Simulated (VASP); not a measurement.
Band gaps of MgZn2O3 (space group P-3m1) from VASP (PAW), without and with spin-orbit coupling. Semilocal levels are at their own relaxed cell, hybrids and mBJ at PBE's; 0.00 means no gap at that level.

The cell of the PBEsol run:

```xyz
6
Lattice="3.0099 0.0000 0.0000 -1.5049 2.6066 0.0000 0.0000 0.0000 7.3450" Properties=species:S:1:pos:R:3 pbc="T T T"
Mg     0.0000     0.0000     0.0000
Zn     0.0000     1.7377     4.9102
Zn     1.5049     0.8689     2.4348
O      0.0000     1.7377     1.1831
O      1.5049     0.8689     6.1619
O      0.0000     0.0000     3.6725
```

```csv
level,gap without SOC (eV),gap with SOC (eV),shift (eV)
PBEsol,1.84,…,…
r2SCAN,2.58,…,…
```

Problem. Complete the blanks.

Solution. 
- r2SCAN, gap with SOC (eV): 2.58
- r2SCAN, shift (eV): -0.01 (from the unrounded gaps)
- PBEsol, gap with SOC (eV): 1.83
- PBEsol, shift (eV): -0.01

Only levels that ran to the end are used. Left out are those held back, those with too coarse a band path, GW runs whose mesh misses a band edge, hybrids' fits of cells that aren't cubic and levels without matching references; a question may draw on a part of the rest.

The structure comes from a computed database's MgZn2O3 entry (P-3m1); how it stands against other phases isn't given here.
